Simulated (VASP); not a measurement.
# TbO2 (Fm-3m) in VASP: single point with r2SCAN

Aim: the single point of TbO2 with r2SCAN.

All numbers are computed with VASP 6.6.1; they aren't measurements. Logs are shortened: lines on timing, memory, paths and dates and some standing lists are left out, and cuts for length are marked.

### 1 The cell of the first run

Symmetry: Fm-3m, No. 225, cubic system. Conventional cell: a = 5.224 Å, b = 5.224 Å, c = 5.224 Å, α = 90.00°, β = 90.00°, γ = 90.00°. Within 3.0 Å of Tb (site symmetry m-3m) lie 8 O at 2.26 Å. O (site symmetry -43m) has 4 Tb at 2.26 Å and 6 O at 2.61 Å within 3.0 Å.

### 2 Single point, r2SCAN, collinear spin, ferromagnetic start

Input file POSCAR:

```
TbO2
1.0
    0.0000000000      2.6118728853      2.6118728853
    2.6118728853      0.0000000000      2.6118728853
    2.6118728853      2.6118728853      0.0000000000
Tb O
1 2
Direct
    0.0000000000      0.0000000000      0.0000000000
    0.2500000000      0.2500000000      0.2500000000
    0.7500000000      0.7500000000      0.7500000000
```

Input file INCAR.step1:

```
PREC = Accurate ; ENCUT = 800
ISMEAR = -1 ; SIGMA = 0.0299
LREAL = False ; LASPH = True
NELM = 200 ; ISPIN = 2
MAGMOM = 7 0 0 ; LMAXMIX = 6
NBANDS = 26 ; GGA = PE
ALGO = Normal ; EDIFF = 1E-5
LWAVE = True ; LCHARG = False
GGA_COMPAT = False
```

Input file INCAR.step2:

```
PREC = Accurate ; ENCUT = 800
EDIFF = 1E-6 ; ISMEAR = -1
SIGMA = 0.0299 ; LREAL = False
LASPH = True ; NELM = 200
ALGO = Normal ; ISIF = 2
LWAVE = False ; LCHARG = False
ISPIN = 2 ; MAGMOM = 7 0 0
LORBIT = 11 ; LMAXMIX = 6
METAGGA = R2SCAN ; LMIXTAU = True
NBANDS = 26 ; ISTART = 1
GGA_COMPAT = False
```

Input file KPOINTS:

```
Automatic mesh
0
Gamma
  8 8 8
```

Potentials or basis: VASP PAW PBE potentials, release 64 (Tb, O).

Started as:

```console
cat potpaw_PBE.64/Tb/POTCAR potpaw_PBE.64/O/POTCAR > POTCAR
cp INCAR.step1 INCAR
mpirun -np 1 vasp_std > vasp.out
cp INCAR.step2 INCAR
mpirun -np 1 vasp_std > vasp.out
```

OUTCAR:

```text
PREC = Accurate
   ENCUT = 800
   EDIFF = 1E-6
   ISMEAR = -1
   LREAL = False
   LASPH = True
   NELM = 200
   ISIF = 2
   ISPIN = 2
   LORBIT = 11
   METAGGA = R2SCAN
   ISTART = 1

 ion  position               nearest neighbor table
   1  0.000  0.000  0.000-   3 2.26   3 2.26   3 2.26   2 2.26   3 2.26   2 2.26   2 2.26   2 2.26

   2  0.250  0.250  0.250-   1 2.26   1 2.26   1 2.26   1 2.26
   3  0.750  0.750  0.750-   1 2.26   1 2.26   1 2.26   1 2.26

  LATTYP: Found a face centered cubic cell.
 ALAT       =     5.2237457706

  Lattice vectors:

 A1 = (   0.0000000000,   2.6118728853,   2.6118728853)
 A2 = (   2.6118728853,   0.0000000000,   2.6118728853)
 A3 = (   2.6118728853,   2.6118728853,   0.0000000000)

Analysis of symmetry for initial positions (statically):
=====================================================================
 Subroutine PRICEL returns:
 Original cell was already a primitive cell.

 Routine SETGRP: Setting up the symmetry group for a
 face centered cubic supercell.

 Subroutine GETGRP returns: Found 48 space group operations
 (whereof 48 operations were pure point group operations)
 out of a pool of 48 trial point group operations.

The static configuration has the point symmetry O_h .

Analysis of symmetry for dynamics (positions and initial velocities):
=====================================================================
 Subroutine PRICEL returns:
 Original cell was already a primitive cell.

 Routine SETGRP: Setting up the symmetry group for a
 face centered cubic supercell.

 Subroutine GETGRP returns: Found 48 space group operations
 (whereof 48 operations were pure point group operations)
 out of a pool of 48 trial point group operations.

The dynamic configuration has the point symmetry O_h .

Analysis of structural, dynamic, and magnetic symmetry:
=====================================================================
 Subroutine PRICEL returns:
 Original cell was already a primitive cell.

 Routine SETGRP: Setting up the symmetry group for a
 face centered cubic supercell.

 Subroutine GETGRP returns: Found 48 space group operations
 (whereof 48 operations were pure point group operations)
 out of a pool of 48 trial point group operations.

The overall configuration has the point symmetry O_h .

 Subroutine INISYM returns: Found 48 space group operations
 (whereof 48 operations are pure point group operations),
 and found     1 'primitive' translations

----------------------------------------------------------------------------------------

                                     Primitive cell

  volume of cell :      35.6358

  direct lattice vectors                    reciprocal lattice vectors
     0.000000000  2.611872885  2.611872885    -0.191433512  0.191433512  0.191433512
     2.611872885  0.000000000  2.611872885     0.191433512 -0.191433512  0.191433512
     2.611872885  2.611872885  0.000000000     0.191433512  0.191433512 -0.191433512

  length of vectors
     3.693746058  3.693746058  3.693746058     0.331572569  0.331572569  0.331572569

  position of ions in fractional coordinates (direct lattice)
     0.000000000  0.000000000  0.000000000
     0.250000000  0.250000000  0.250000000
     0.750000000  0.750000000  0.750000000

  ion indices of the primitive-cell ions
   primitive index   ion index
                 1           1
                 2           2
                 3           3

----------------------------------------------------------------------------------------

 KPOINTS: Automatic mesh

Automatic generation of k-mesh.
 Grid dimensions read from file:
 generate k-points for:    8    8    8

 Generating k-lattice:

  Cartesian coordinates                     Fractional coordinates (reciprocal lattice)
    -0.023929189  0.023929189  0.023929189     0.125000000  0.000000000  0.000000000
     0.023929189 -0.023929189  0.023929189     0.000000000  0.125000000  0.000000000
     0.023929189  0.023929189 -0.023929189     0.000000000  0.000000000  0.125000000

  Length of vectors
     0.041446571  0.041446571  0.041446571

  Shift w.r.t. Gamma in fractional coordinates (k-lattice)
     0.000000000  0.000000000  0.000000000

 Subroutine IBZKPT returns following result:
 ===========================================

 Found     29 irreducible k-points:

 Following reciprocal coordinates:
            Coordinates               Weight
  0.000000  0.000000  0.000000      1.000000
  0.125000  0.000000  0.000000      8.000000
  0.250000  0.000000  0.000000      8.000000
  0.375000  0.000000  0.000000      8.000000
  0.500000  0.000000  0.000000      4.000000
  0.125000  0.125000  0.000000      6.000000
[... 16 lines left out ...]
  0.500000  0.250000  0.125000     48.000000
 -0.375000  0.250000  0.125000     24.000000
 [... further k-points ...]
   k-points           NKPTS =     29   k-points in BZ     NKDIM =     29   number of bands    NBANDS=     26
   number of dos      NEDOS =    301   number of ions     NIONS =      3
   total plane-waves  NPLWV =  46656
   dimension x,y,z NGX =    36 NGY =   36 NGZ =   36
   dimension x,y,z NGXF=    72 NGYF=   72 NGZF=   72
   ions per type =               1   2
   NGX,Y,Z   is equivalent  to a cutoff of  16.20, 16.20, 16.20 a.u.
   NGXF,Y,Z  is equivalent  to a cutoff of  32.41, 32.41, 32.41 a.u.
 SYSTEM =  unknown system
   PREC   = accura    normal or accurate (medium, high low for compatibility)
   ISTART =      1    job   : 0-new  1-cont  2-samecut
   ICHARG =      0    charge: 1-file 2-atom 10-const
   ISPIN  =      2    spin polarized calculation?
   LNONCOLLINEAR =      F non collinear calculations
   LSORBIT =      F    spin-orbit coupling
   LASPH  =      T    aspherical Exc in radial PAW
   ENCUT  =  800.0 eV  58.80 Ry    7.67 a.u.   8.52  8.52  8.52*2*pi/ulx,y,z
   NELM   =    200;   NELMIN=  2; NELMDL=  0     # of ELM steps
   EDIFF  = 0.1E-05   stopping-criterion for ELM
   LREAL  =      F    real-space projection
   EDIFFG = 0.1E-04   stopping-criterion for IOM
   NSW    =      0    number of steps for IOM
   IBRION =     -1    ionic relax: 0-MD 1-quasi-New 2-CG
   NFREE  =      0    steps in history (QN), initial steepest desc. (CG)
   ISIF   =      2    stress and relaxation
   ISYM   =      2    0-nonsym 1-usesym 2-fastsym
   POTIM  = 0.5000    time-step for ionic-motion
   TEBEG  =    0.0;   TEEND  =   0.0 temperature during run
   PSTRESS=    0.0 pullay stress
   NELECT =      31.0000    total number of electrons
   NUPDOWN=      -1.0000    fix difference up-down
   EMIN   =  10.00;   EMAX   =-10.00  energy-range for DOS
   EFERMI =   0.00;   METHOD = LEGACY
   ISMEAR =    -1;   SIGMA  =   0.03  broadening in eV -4-tet -1-fermi 0-gaus
   EFERMI_NEDOS =   21; number of points for ismear=-14 and -15
   IALGO  =     38    algorithm
   IMIX   =      4    mixing-type and parameters
     AMIX     =   0.40;   BMIX     =  1.00
     AMIX_MAG =   1.60;   BMIX_MAG =  1.00
  volume/ion in A,a.u.               =      11.88        80.16
  Fermi-wavevector in a.u.,A,eV,Ry     =   1.562788  2.953241 33.229589  2.442306
  Thomas-Fermi vector in A             =   2.665655
   LORBIT       =     11    0 simple, 1 ext, 2 COOP (PROOUT), +10 PAW based schemes
   METAGGA = R2SCAN    functional components
   LHFCALC =     F    Hartree Fock is set to
   AEXX    =    0.0000 exact exchange contribution
   IVDW    =     0    specifies the selected vdW correction
   LEPSILON=     F    determine dielectric tensor
   LRPA    =     F    only Hartree local field effects (RPA)
 spin polarized calculation
  energy-cutoff  :      800.00
  volume of cell :       35.64
 maximum number of plane-waves:      1855
 NGX is ok and might be reduce to    36
   NGX = 17   NGY = 17   NGZ = 17

 number of electron      31.0000001 magnetization       6.9994651

 Free energy of the ion-electron system (eV)
  ---------------------------------------------------
  ext. energy  EPLUGINS =         0.00000000
  ---------------------------------------------------
  free energy    TOTEN  =       -61.07999662 eV

  energy without entropy =      -61.07999633  energy(sigma->0) =      -61.07999648

 E-fermi :   2.8257     XC(G=0): -12.5787

 val. band max:        2.5305288824   @ k =   0.5000   0.5000   0.0000
 cond. band min:       3.1865389104   @ k =   0.5000   0.0000   0.0000
 fundamental gap:      0.6560100280
 Fermi energy:         2.8257016036

 spin component 1

 k-point     1 :       0.0000    0.0000    0.0000
  band No.  band energies     occupation
      1     -44.6946      1.00000
      2     -19.9186      1.00000
      3     -19.9186      1.00000
      4     -19.9186      1.00000
      5     -16.3276      1.00000
      6     -14.4051      1.00000
[... 18 lines left out ...]
     25      14.5249      0.00000
     26      18.5068      0.00000
[... 644 lines left out ...]
      4     -20.0827      1.00000
      5     -14.9624      1.00000
      6     -14.1213      1.00000
[... 18 lines left out ...]
     25      14.5442      0.00000
     26      18.0387      0.00000

 [... further k-points ...]

 spin component 2

 k-point     1 :       0.0000    0.0000    0.0000
  band No.  band energies     occupation
      1     -41.2969      1.00000
      2     -17.6684      1.00000
      3     -17.6684      1.00000
      4     -17.6684      1.00000
      5     -15.6764      1.00000
      6     -13.7702      1.00000
[... 18 lines left out ...]
     25      15.8424      0.00000
     26      19.1256      0.00000
[... 644 lines left out ...]
      4     -17.8882      1.00000
      5     -14.0649      1.00000
      6     -13.0030      1.00000
[... 18 lines left out ...]
     25      15.3095      0.00000
     26      19.1696      0.00000

 [... further k-points ...]

------------------------ aborting loop because EDIFF is reached ----------------------------------------

  FORCE on cell =-STRESS in cart. coord.  units (eV):
  Direction    XX          YY          ZZ          XY          YZ          ZX
  --------------------------------------------------------------------------------------
  -------------------------------------------------------------------------------------
  Total        1.3795674      1.3795674      1.3795674     -0.0000000      0.0000000     -0.0000000
  in kB       62.0250876     62.0250876     62.0250876     -0.0000000      0.0000000     -0.0000000
  external PRESSURE =      62.0250876 kB  Pullay stress =       0.0000000 kB

 VOLUME and BASIS-vectors are now :
 -----------------------------------------------------------------------------
  energy-cutoff  :      800.00
  volume of cell :       35.64
      direct lattice vectors                 reciprocal lattice vectors
     0.000000000  2.611872885  2.611872885    -0.191433512  0.191433512  0.191433512
     2.611872885  0.000000000  2.611872885     0.191433512 -0.191433512  0.191433512
     2.611872885  2.611872885  0.000000000     0.191433512  0.191433512 -0.191433512

 POSITION                                       TOTAL-FORCE (eV/Angst)
 -----------------------------------------------------------------------------------
      0.00000      0.00000      0.00000         0.000000      0.000000      0.000000
      1.30594      1.30594      1.30594        -0.000000      0.000000      0.000000
      3.91781      3.91781      3.91781        -0.000000     -0.000000     -0.000000
 -----------------------------------------------------------------------------------
    total drift:                               -0.000000      0.000000      0.000000

  FREE ENERGIE OF THE ION-ELECTRON SYSTEM (eV)
  ---------------------------------------------------
  free  energy   TOTEN  =       -61.0799966237 eV

  energy  without entropy=      -61.0799963328  energy(sigma->0) =      -61.07999648

 total charge

# of ion       s       p       d       f       tot
--------------------------------------------------
    1        2.054   5.724   0.618   7.660  16.055
    2        1.574   3.506   0.000   0.000   5.080
    3        1.574   3.506   0.000   0.000   5.080
--------------------------------------------------
tot          5.201  12.736   0.618   7.660  26.215

 magnetization (x)

# of ion       s       p       d       f       tot
--------------------------------------------------
    1       -0.014  -0.087   0.021   6.340   6.260
    2        0.006   0.248   0.000   0.000   0.254
    3        0.006   0.248   0.000   0.000   0.254
--------------------------------------------------
tot         -0.002   0.409   0.021   6.340   6.768
```

Run time: 30 min. Hardware: 1 thread of Intel Xeon 8259CL, shared host; peak memory 0.34 GiB.

What came out:

| Item | Value |
| --- | --- |
| Free energy | -61.0800 eV |
| Pressure | 6.2 GPa |
| Band gap on the k mesh | 0.66 eV (least direct gap 0.78 eV) |
| Net moment | 7.00 μB per cell |
| Site moments | Tb +6.26; O +0.25 μB |
| Valence electrons inside the program's atomic spheres | Tb 16.05; O 5.08 |

Levels at points of the mesh, in eV from the valence-band top:
Spin up:
```csv
k point,band 15,band 16,band 17,band 18,band 19,band 20,band 21,band 22,band 23,band 24
"(0.00, 0.00, 0.00)",-4.78,-4.78,-0.44,-0.44,-0.44,5.73,5.73,6.99,11.99,11.99
"(0.50, 0.00, 0.00)",-3.80,-2.36,-1.99,-1.27,-1.27,6.42,6.42,8.72,9.66,10.91
"(0.50, 0.50, 0.00)",-2.49,-2.49,-1.37,-1.37,0.00,5.40,7.51,8.21,9.94,9.94
```
Spin down:
```
           k point  band 9  band 10  band 11  band 12  band 13  band 14  band 15  band 16
(0.00, 0.00, 0.00)   -4.26    -0.82    -0.82    -0.82     0.87     1.26     1.26     1.26
(0.50, 0.00, 0.00)   -1.96    -1.68    -1.23    -1.23     0.66     0.93     0.93     1.26
(0.50, 0.50, 0.00)   -2.08    -0.79    -0.74    -0.74     0.78     0.78     0.84     1.10
```

Caveat: the magnetic or orbital state may not be the lowest; the cell stands under pressure; the PAW data sets were made with another functional, which shifts forces and pressure a little; spin-orbit coupling is left out, which moves the levels of the heavy elements; semilocal functionals describe open f shells poorly, which spoils levels, moments and volumes. The state reached can hang on the start; a lower one may exist.
